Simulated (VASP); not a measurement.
Output of a VASP run:

File OSZICAR:
```
       N       E                     dE             d eps       ncg     rms          rms(c)
DAV:   1     0.866008947806E+02    0.86601E+02   -0.92203E+03  1302   0.267E+03
DAV:   2     0.139657320922E+01   -0.85204E+02   -0.82201E+02  1277   0.459E+02
DAV:   3    -0.839249210878E+01   -0.97891E+01   -0.95796E+01  1482   0.993E+01
DAV:   4    -0.861911757378E+01   -0.22663E+00   -0.22657E+00  1457   0.163E+01
DAV:   5    -0.862296015626E+01   -0.38426E-02   -0.38425E-02  1487   0.231E+00    0.447E+00
DAV:   6    -0.809235007780E+01    0.53061E+00   -0.53565E-01  1472   0.476E+00    0.244E+00
DAV:   7    -0.793559827738E+01    0.15675E+00   -0.32111E-01  1477   0.402E+00    0.516E-01
DAV:   8    -0.793165618913E+01    0.39421E-02   -0.13380E-02  1497   0.205E+00    0.137E-01
DAV:   9    -0.793130749521E+01    0.34869E-03   -0.59171E-04  1547   0.519E-01    0.328E-02
DAV:  10    -0.793129850997E+01    0.89852E-05   -0.25961E-05  1664   0.695E-02    0.114E-02
DAV:  11    -0.793129794490E+01    0.56507E-06   -0.19135E-06  1159   0.238E-02
   1 F= 0.40475029E+01 E0= 0.40475202E+01  d E =0.404750E+01
```

### OUTCAR
```
------------------------ aborting loop because EDIFF is reached ----------------------------------------
  FORCE on cell =-STRESS in cart. coord.  units (eV):
  Direction    XX          YY          ZZ          XY          YZ          ZX
  --------------------------------------------------------------------------------------
  Total       11.9736997     11.9736997     11.9736997     -0.0000000     -0.0000000      0.0000000
  in kB      449.8083693    449.8083693    449.8083693     -0.0000000     -0.0000000      0.0000000
  external PRESSURE =      -0.1916307 kB  Pullay stress =     450.0000000 kB
  volume of cell :       42.65
      direct lattice vectors                 reciprocal lattice vectors
     0.000000000  2.773067699  2.773067699    -0.180305732  0.180305732  0.180305732
     2.773067699  0.000000000  2.773067699     0.180305732 -0.180305732  0.180305732
     2.773067699  2.773067699  0.000000000     0.180305732  0.180305732 -0.180305732
  FREE ENERGIE OF THE ION-ELECTRON SYSTEM (eV)
  ---------------------------------------------------
  free  energy   TOTEN  =        -7.9312979449 eV

  energy  without entropy=       -7.9312459296  energy(sigma->0) =       -7.93128061
  enthalpy is  TOTEN    =         4.0475028671 eV   P V=       11.9788008120

 reached required accuracy - stopping structural energy minimisation
```
(Selected blocks of OUTCAR.)

POSCAR:
```
Mg2Ge
1
    0.0000000000     2.7730676987     2.7730676987
    2.7730676987     0.0000000000     2.7730676987
    2.7730676987     2.7730676987    -0.0000000000
Mg Ge
2 1
Direct
  0.2500000000   0.2500000000   0.2500000000
  0.7500000000   0.7500000000   0.7500000000
  1.0000000000   0.0000000000   0.0000000000
```

### Question
Reconstruct the remaining input files.

### Answer
Several could match; the one computed here: the input of the run itself, LDA (Ceperley-Alder, Perdew-Zunger), plane waves, VASP's LDA PAW potentials (set 64).

**KPOINTS**
```
kpoints
0
gamma
10 10 10
0 0 0
```

### INCAR
```
ALGO = Normal
EDIFF = 1E-6
EDIFFG = -0.02
ENCUT = 500
IBRION = 2
ISIF = 3
ISMEAR = 1
LASPH = .TRUE.
LCHARG = .FALSE.
LMAXMIX = 4
LREAL = .FALSE.
LWAVE = .FALSE.
NELM = 100
NSW = 40
PREC = Accurate
PSTRESS = 450
SIGMA = 0.1
SYSTEM = Mg2Ge
```

POTCAR, in this order: Mg Ge_d (LDA.64 set). Program: vasp_std.

The compound is Mg2Ge in the antifluorite structure. It was relaxed first under an external pressure of 45 GPa.
